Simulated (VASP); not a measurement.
Write the native input for VASP 6.6.1 that does the following.

| Item | Value |
| --- | --- |
| Task | relaxation of cell and atoms |
| Functional | LDA |
| Potentials or basis | VASP PAW LDA potentials, release 64 (B, P, Ga_d, N) |
| Cutoff | 600 eV |
| k mesh | 7 × 5 × 1 |
| Occupations | gaussian, width 0.05 eV |
| Spin | no spin polarisation |
| Further INCAR settings | ALGO = Fast; EDIFF = 1e-06; IBRION = 2; EDIFFG = -0.02; NSW = 60; ISIF = 3 |

The structure of GaBPN (an interface model) lies in POSCAR:

```
GaBPN
1.0
    3.1958207093      0.0000000000      0.0000000000
    0.0000000000      4.5195729900      0.0000000000
    0.0000000000      0.0000000000     25.5668267969
B P Ga N
8 8 8 8
Direct
    0.0000000000      0.0000000000      0.0000000000
    0.5000000000      0.5000000000      0.0628824700
    0.0000000000      0.0000000000      0.1257649401
    0.5000000000      0.5000000000      0.1886474101
    0.0000000000      0.0000000000      0.2515298802
    0.5000000000      0.5000000000      0.3144123502
    0.0000000000      0.0000000000      0.3772948202
    0.5000000000      0.5000000000      0.4401772903
    0.0000000000      0.2500000000      0.0628824700
    0.5000000000      0.7500000000      0.0000000000
    0.0000000000      0.2500000000      0.1886474101
    0.5000000000      0.7500000000      0.1257649401
    0.0000000000      0.2500000000      0.3144123502
    0.5000000000      0.7500000000      0.2515298802
    0.0000000000      0.2500000000      0.4401772903
    0.5000000000      0.7500000000      0.3772948202
    0.0000000000      0.0000000000      0.5030597603
    0.5000000000      0.5000000000      0.5651772903
    0.0000000000      0.0000000000      0.6272948202
    0.5000000000      0.5000000000      0.6894123502
    0.0000000000      0.0000000000      0.7515298802
    0.5000000000      0.5000000000      0.8136474101
    0.0000000000      0.0000000000      0.8757649401
    0.5000000000      0.5000000000      0.9378824700
    0.0000000000      0.2500000000      0.5651772903
    0.5000000000      0.7500000000      0.5030597603
    0.0000000000      0.2500000000      0.6894123502
    0.5000000000      0.7500000000      0.6272948202
    0.0000000000      0.2500000000      0.8136474101
    0.5000000000      0.7500000000      0.7515298802
    0.0000000000      0.2500000000      0.9378824700
    0.5000000000      0.7500000000      0.8757649401
```

One way to write it, as run:

INCAR

```
ALGO     = Fast           # electronic algorithm
EDIFF    = 1E-6           # SCF threshold, eV
EDIFFG   = -0.02          # ionic threshold
ENCUT    = 600            # plane-wave cutoff, eV
GGA      = CA             # functional
IBRION   = 2              # ionic algorithm
ISIF     = 3              # what is computed and relaxed
ISMEAR   = 0              # smearing method
KPAR     = 8            
LASPH    = T              # aspherical terms in the spheres
LATTICE_CONSTRAINTS= .FALSE. .FALSE. .TRUE.
LCHARG   = F              # write CHGCAR
LREAL    = F              # projectors in reciprocal space
LWAVE    = F              # write WAVECAR
NELM     = 60             # most SCF steps
NSW      = 60             # ionic steps
PREC     = Accurate       # precision mode
SIGMA    = 0.05           # smearing width, eV
```

KPOINTS

```
k-points
0
Gamma
  7 5 1
```

Potentials or basis: VASP PAW LDA potentials, release 64 (B, P, Ga_d, N).

Run with:

```console
$ cat potpaw_LDA.64/B/POTCAR potpaw_LDA.64/P/POTCAR potpaw_LDA.64/Ga_d/POTCAR potpaw_LDA.64/N/POTCAR > POTCAR
$ mpirun -np 8 vasp_std > vasp.out
```

It gave:

The relaxed volume is 11.38 Å³/atom. The relaxed cell is a = 3.196 Å, b = 4.520 Å, c = 25.218 Å, α = 90.00°, β = 90.00°, γ = 90.00°, the space group after relaxing (to 0.05 Å) is Pmn2_1 (No. 31) and the energy gained by relaxing is 108.1 meV/atom. The ionic steps are 28. The pressure after relaxing is -2.1 GPa and the largest force after relaxing is 0.017 eV/Å. The band gap on the k mesh is 0.83 eV, direct.

Wall time 91 min on 8 MPI ranks on Intel(R) Xeon(R) Platinum 8488C (Sapphire Rapids) (shared host), peak memory 0.75 GiB a rank.
